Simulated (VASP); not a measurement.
Method: LDA (Ceperley-Alder, Perdew-Zunger), VASP's LDA PAW potentials (set 64) (plane waves; VASP 6.6.1).

Input for VASP

### KPOINTS
```
kpoints
0
G
  11 11 11
```

### INCAR
```
SYSTEM  =  HgSe
PREC  =  Accurate; ENCUT  =  500; LREAL  =  .False.
LASPH  =  .True.
EDIFF  =  1E-6; NELM  =  100; ALGO  =  Normal
LMAXMIX  =  6
ISMEAR  =  1; SIGMA  =  0.1
IBRION  =  2; NSW  =  40; ISIF  =  3
EDIFFG  =  -0.02; PSTRESS  =  50
LWAVE  =  .False.; LCHARG  =  .False.
```

### POSCAR
```
HgSe
1.0
  0.0000000000   2.9685893771   2.9685893771
  2.9685893771   0.0000000000   2.9685893771
  2.9685893771   2.9685893771   0.0000000000
Hg Se
1 1
Cartesian
  0.0000000000   0.0000000000   0.0000000000
  1.4842946885   1.4842946885   1.4842946885
```

POTCAR, in this order: Hg Se (LDA.64 set). Program: vasp_std.

Task: What will the output report for the number of irreducible k-points (NKPTS), largest plane-wave count, number of space-group operations, FFT grid (NGX, NGY, NGZ)?

Result: 
The number of irreducible k-points (NKPTS) is 56. The largest plane-wave count is 1363, the number of space-group operations is 24 and the FFT grid (NGX, NGY, NGZ) is 32 × 32 × 32.

The compound is HgSe in the zinc blende structure. It was relaxed first under an external pressure of 5 GPa.
